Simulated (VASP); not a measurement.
# Mg2C: band edges, masses and strain, part 6 of 7

Wanted: where the band edges of Mg2C lie, how heavy the carriers are and how strain moves the gap. The cell is generated by rule, not measured, and may not be a known phase.

VASP 6.6.1, plane waves and PAW; the level of theory is named at each step.

So far, least gap on mesh and path (eV): step 3 (bands on a dense mesh) 0.732; step 6 (bands on the mesh of the strain series) 0.732; step 8 (bands of the strained cell, strain hydrostatic -0.5 %) 0.730; step 10 (bands of the strained cell, strain hydrostatic 0.5 %) 0.734; step 12 (bands of the strained cell, strain along x -0.5 %) 0.712.

### Step 13. Strained cell, atoms relaxed, strain along x 0.5 %

Level of this step: PBE; plane waves and PAW (C, Mg); invented cell (VASP).

Contents of INCAR:

```
SYSTEM = Mg2C
PREC = Accurate
ENCUT = 520
EDIFF = 1E-06
NELM = 100
ISMEAR = 0
SIGMA = 0.02
LREAL = .FALSE.
ALGO = Normal
GGA = PE
NBANDS = 10
LORBIT = 11
LWAVE = .FALSE.
LCHARG = .FALSE.
KPAR = 4
IBRION = 2
NSW = 30
ISIF = 2
EDIFFG = -0.003
```

Contents of POSCAR:

```
Mg2C
1.0
    0.0000000000      2.5937200000      2.5937200000
    2.6066886000      0.0000000000      2.5937200000
    2.6066886000      2.5937200000      0.0000000000
C Mg
1 2
Direct
    0.0000000000      0.0000000000      0.0000000000
    0.2500000000      0.2500000000      0.2500000000
    0.7500000000      0.7500000000      0.7500000000
```

Contents of KPOINTS:

```
Automatic mesh
0
Gamma
10 10 10
0 0 0
```

Potentials, in the order of the species: C and Mg (PBE family, release 64).

The run is started by

```console
$ mpirun -np 4 vasp_std
```

The log of the run:

```text
[... set-up lines as in an earlier step ...]
 entering main loop
       N       E                     dE             d eps       ncg     rms          rms(c)
DAV:   1     0.826372258144E+01    0.82637E+01   -0.33111E+03  2040   0.667E+02
DAV:   2    -0.125042306298E+02   -0.20768E+02   -0.19397E+02  2790   0.875E+01
DAV:   3    -0.138057687759E+02   -0.13015E+01   -0.12985E+01  2372   0.210E+01
DAV:   4    -0.138154783060E+02   -0.97095E-02   -0.97081E-02  2266   0.220E+00
[...]
DAV:  10    -0.112080137562E+02    0.25382E-03   -0.16101E-03  2144   0.217E-01    0.647E-02
DAV:  11    -0.112079956611E+02    0.18095E-04   -0.60259E-05  2116   0.451E-02    0.151E-02
DAV:  12    -0.112079956385E+02    0.22605E-07   -0.28185E-06  2070   0.119E-02
   1 F= -.11207996E+02 E0= -.11207996E+02  d E =-.112080E+02
[...]
reached required accuracy - stopping structural energy minimisation
```

Elapsed: 11 s, on 4 MPI ranks of AMD EPYC 7R43, shared host; peak memory 0.61 GiB; 40 s of CPU time.

OUTCAR, selected parts (step 13):

```text
  Total        3.7148518      4.0923884      4.0923884      0.0000000      0.0000000     -0.0000000
  in kB      169.7019136    186.9485489    186.9485489      0.0000000      0.0000000     -0.0000000
  external PRESSURE =     181.1996705 kB  Pullay stress =       0.0000000 kB

 POSITION                                       TOTAL-FORCE (eV/Angst)
 -----------------------------------------------------------------------------------
      0.00000      0.00000      0.00000         0.000000     -0.000000     -0.000000
      1.30334      1.29686      1.29686         0.000000      0.000000      0.000000
      3.91003      3.89058      3.89058         0.000000     -0.000000     -0.000000
 -----------------------------------------------------------------------------------
    total drift:                               -0.000000     -0.000000      0.000000

  FREE ENERGIE OF THE ION-ELECTRON SYSTEM (eV)
  ---------------------------------------------------
  free  energy   TOTEN  =       -11.2079956385 eV

  energy  without entropy=      -11.2079956385  energy(sigma->0) =      -11.20799564

[... 2 parts as in an earlier step ...]

[... 2 further parts left out ...]
[key lines of the parts left out:]
E-fermi :   4.6797
```

The forces vanish from the start, and no atom moves.

### Step 14. Bands of the strained cell, strain along x 0.5 %

Edit INCAR of step 13 so:

```diff
@@ -10,3 +10,3 @@
 GGA = PE
-NBANDS = 10
+NBANDS = 17
 LORBIT = 11
@@ -15,5 +15,2 @@
 KPAR = 4
-IBRION = 2
-NSW = 30
 ISIF = 2
-EDIFFG = -0.003
```

POSCAR is that of step 13.

KPOINTS is that of step 13.

Contents of KPOINTS_OPT:

```
Line mode
16
Line-mode
Reciprocal
  0.00000000   0.00000000   0.00000000 GAMMA
 -0.50000000  -0.50000000   0.00000000 X

 -0.50000000  -0.50000000   0.00000000 X
 -0.74751863  -0.50000000  -0.24751863 Y

 -0.74751863  -0.50000000  -0.24751863 Y
 -0.74751863  -0.37375931  -0.37375931 S

 -0.74751863  -0.37375931  -0.37375931 S
  0.00000000   0.00000000   0.00000000 GAMMA

  0.00000000   0.00000000   0.00000000 GAMMA
  0.00000000   0.50000000   0.50000000 Z

  0.00000000   0.50000000   0.50000000 Z
 -0.25248137   0.37375931   0.37375931 S1

 -0.25248137   0.37375931   0.37375931 S1
 -0.50000000   0.00000000   0.00000000 N

 -0.50000000   0.00000000   0.00000000 N
 -0.50000000  -0.25000000   0.25000000 P

 -0.50000000  -0.25000000   0.25000000 P
 -0.25248137   0.24751863   0.50000000 Y1

 -0.25248137   0.24751863   0.50000000 Y1
  0.00000000   0.50000000   0.50000000 Z

 -0.50000000  -0.50000000   0.00000000 X
 -0.50000000  -0.25000000   0.25000000 P
```

The run is started by

```console
$ mpirun -np 4 vasp_std
```

The log of the run:

```text
[... set-up lines as in an earlier step ...]
 entering main loop
       N       E                     dE             d eps       ncg     rms          rms(c)
DAV:   1     0.788265067622E+01    0.78827E+01   -0.32048E+03  3468   0.397E+02
DAV:   2    -0.128757564370E+02   -0.20758E+02   -0.19448E+02  4618   0.739E+01
DAV:   3    -0.138118608911E+02   -0.93610E+00   -0.93277E+00  4301   0.124E+01
DAV:   4    -0.138155104424E+02   -0.36496E-02   -0.36493E-02  4535   0.950E-01
[...]
DAV:  11    -0.112079972488E+02    0.33114E-05   -0.34405E-05  4384   0.267E-02    0.102E-02
DAV:  12    -0.112079959298E+02    0.13190E-05   -0.40737E-06  4559   0.795E-03    0.339E-03
DAV:  13    -0.112079957102E+02    0.21956E-06   -0.10936E-07  2078   0.144E-03
   1 F= -.11207996E+02 E0= -.11207996E+02  d E =-.264910E-33
 Start KPOINTS_OPT (optional k-point list driver)
k-point batch [1-102\176]
       N       E                     dE             ncg
DAV:   1     0.237328856332E+04   -0.22331E+05     3468
DAV:   2     0.551925526969E+03   -0.18214E+04     4631
DAV:   3     0.475706016231E+03   -0.76220E+02     4358
DAV:   4     0.475414055427E+03   -0.29196E+00     4498
DAV:   5     0.475412341992E+03   -0.17134E-02     4517
DAV:   6     0.475412325651E+03   -0.16341E-04     4440
DAV:   7     0.475412325479E+03   -0.17195E-06     3797
k-point batch [103-176\176]
       N       E                     dE             ncg
DAV:   1     0.101348955715E+05   -0.21409E+05     2516
DAV:   2     0.884364707185E+04   -0.12912E+04     3453
DAV:   3     0.880295210752E+04   -0.40695E+02     3250
DAV:   4     0.880279905319E+04   -0.15305E+00     3308
DAV:   5     0.880279805315E+04   -0.10000E-02     3355
DAV:   6     0.880279804275E+04   -0.10408E-04     3217
DAV:   7     0.880279804263E+04   -0.11364E-06     2820
```

It took 31 s on 4 MPI ranks; peak memory 0.75 GiB; 2 min of CPU time.

From OUTCAR (step 14):

```text
  Total        3.7164362      4.0939836      4.0939836     -0.0000000      0.0000000     -0.0000000
  in kB      169.7742938    187.0214225    187.0214225     -0.0000000      0.0000000     -0.0000000
  external PRESSURE =     181.2723796 kB  Pullay stress =       0.0000000 kB

 POSITION                                       TOTAL-FORCE (eV/Angst)
 -----------------------------------------------------------------------------------
      0.00000      0.00000      0.00000         0.000000      0.000000      0.000000
      1.30334      1.29686      1.29686        -0.000000     -0.000000     -0.000000
      3.91003      3.89058      3.89058         0.000000      0.000000      0.000000
 -----------------------------------------------------------------------------------
    total drift:                               -0.000000     -0.000000      0.000000

  FREE ENERGIE OF THE ION-ELECTRON SYSTEM (eV)
  ---------------------------------------------------
  free  energy   TOTEN  =       -11.2079957102 eV

  energy  without entropy=      -11.2079957102  energy(sigma->0) =      -11.20799571

[... 2 parts as in an earlier step ...]

[... 1 further part left out ...]
[key lines of the parts left out:]
E-fermi :   4.6960
```

Within 0.02 Å the cell has space group Fm-3m; at a tight tolerance a small distortion makes it I4/mmm.

### Step 15. Deformation of the gap

This step: gap under strain, PBE; plane waves and PAW; invented cell (VASP 6.6.1).

The slopes are differences of the gaps above.

This step runs nothing: it gathers the runs above.

Linear strain along the axis, or along all three; slopes differ where strain splits an edge or moves it to another point. Gap under strain:

```
     strain  gap at -0.5 % (eV)  gap unstrained (eV)  gap at +0.5 % (eV)  slope under compression (eV per unit strain)  slope under tension (eV per unit strain)
hydrostatic              0.7301               0.7321              0.7339                                           0.4                                      0.36
    along x              0.7122               0.7321              0.7177                                          3.98                                     -2.88
```

### Step 16. Orbitals for bands with HSE06

This step: PBE; plane waves and PAW (C, Mg); invented cell (VASP 6.6.1).

The hybrid starts from PBE orbitals, which saves many expensive cycles.

Contents of INCAR:

```
SYSTEM = Mg2C
PREC = Accurate
ENCUT = 520
EDIFF = 1E-05
NELM = 100
ISMEAR = 0
SIGMA = 0.02
LREAL = .FALSE.
ALGO = Normal
GGA = PE
NBANDS = 10
LORBIT = 11
LWAVE = .TRUE.
LCHARG = .FALSE.
KPAR = 4
```

Contents of POSCAR:

```
Mg2C
1.0
    0.0000000000      2.5937200000      2.5937200000
    2.5937200000      0.0000000000      2.5937200000
    2.5937200000      2.5937200000      0.0000000000
C Mg
1 2
Direct
    0.0000000000      0.0000000000      0.0000000000
    0.2500000000      0.2500000000      0.2500000000
    0.7500000000      0.7500000000      0.7500000000
```

Contents of KPOINTS:

```
Automatic mesh
0
Gamma
6 6 6
0 0 0
```

The run is started by

```console
$ mpirun -np 4 vasp_std
```

The log of the run:

```text
[... set-up lines as in an earlier step ...]
 entering main loop
       N       E                     dE             d eps       ncg     rms          rms(c)
DAV:   1     0.828687533962E+01    0.82869E+01   -0.34583E+03   320   0.694E+02
DAV:   2    -0.125254954154E+02   -0.20812E+02   -0.19502E+02   456   0.891E+01
DAV:   3    -0.137990092458E+02   -0.12735E+01   -0.12709E+01   366   0.213E+01
DAV:   4    -0.138071792772E+02   -0.81700E-02   -0.81697E-02   352   0.209E+00
DAV:   5    -0.138072208232E+02   -0.41546E-04   -0.41546E-04   356   0.153E-01    0.747E+00
DAV:   6    -0.112246434809E+02    0.25826E+01   -0.14365E+01   358   0.159E+01    0.217E+00
DAV:   7    -0.112040447186E+02    0.20599E-01   -0.15803E-01   334   0.283E+00    0.147E+00
DAV:   8    -0.111837418970E+02    0.20303E-01   -0.27187E-02   322   0.156E+00    0.463E-01
DAV:   9    -0.111829193154E+02    0.82258E-03   -0.83205E-04   368   0.178E-01    0.308E-01
DAV:  10    -0.111826781749E+02    0.24114E-03   -0.14678E-03   332   0.208E-01    0.622E-02
DAV:  11    -0.111826626296E+02    0.15545E-04   -0.51616E-05   320   0.422E-02    0.157E-02
DAV:  12    -0.111826625515E+02    0.78134E-07   -0.28354E-06   166   0.119E-02
   1 F= -.11182663E+02 E0= -.11182663E+02  d E =-.240606E-32
 writing wavefunctions
```

Run time: 4 s. Hardware: 4 MPI ranks; peak memory 0.45 GiB; 13 s of CPU time.

Parts of OUTCAR (step 16):

```text
   k-points           NKPTS =     16   k-points in BZ     NKDIM =     16   number of bands    NBANDS=     10

   NELECT =       8.0000    total number of electrons

 E-fermi :   4.7188

 k-point     1 :       0.0000    0.0000    0.0000
  band No.  band energies     occupation
      1      -6.6736      2.00000
      2       4.5558      2.00000
      3       4.5558      2.00000
      4       4.5558      2.00000
      5       6.9385      0.00000
      6      12.0492      0.00000
      7      12.0492      0.00000
      8      12.0492      0.00000
      9      14.8139      0.00000
    ...

  Total        4.1175363      4.1175363      4.1175363      0.0000000      0.0000000     -0.0000000
  in kB      189.0378434    189.0378434    189.0378434      0.0000000      0.0000000     -0.0000000
  external PRESSURE =     189.0378434 kB  Pullay stress =       0.0000000 kB

 POSITION                                       TOTAL-FORCE (eV/Angst)
 -----------------------------------------------------------------------------------
      0.00000      0.00000      0.00000         0.000000      0.000000      0.000000
      1.29686      1.29686      1.29686        -0.000000     -0.000000     -0.000000
      3.89058      3.89058      3.89058         0.000000      0.000000      0.000000
 -----------------------------------------------------------------------------------
    total drift:                               -0.000000     -0.000000      0.000000

  FREE ENERGIE OF THE ION-ELECTRON SYSTEM (eV)
  ---------------------------------------------------
  free  energy   TOTEN  =       -11.1826625515 eV

  energy  without entropy=      -11.1826625515  energy(sigma->0) =      -11.18266255

[... 6 parts as in an earlier step ...]

[... 10 further parts left out ...]
```

This step gave:

```
SCF cycles                     : 12
bands                          : 10
irreducible k-points           : 16
symmetry operations            : 48
free energy (TOTEN)            : -11.18 eV
Fermi energy                   : 4.719 eV
pressure                       : 18.90 GPa
valence top at k               : 0, 0, 0
least direct gap at k          : 0.5, 0.5, 0
gap on the k-mesh              : 0.7337 eV
least direct gap on the k-mesh : 2.309 eV
```

At this level the gap is 0.73 eV on the k-mesh of the self-consistent run, which can miss the band edges.

(Part 6 of 7 ends here.)

[Lines on the potential files, build, host, timing and source positions are cut from VASP's logs without a mark.]

[Logs are printed without paths, hosts, clocks, repeated set-up lines and the standing remarks that a program may print on its own settings, such as how far it seeks lower states.]

[Hosts, paths, dates, database ids (printed as entryN), source tags and the programs' standing remarks are cut or masked in the printed files.]

[In band tables of VASP the shares of atoms and orbitals are scaled to a sum of 1 inside the atoms' spheres.]
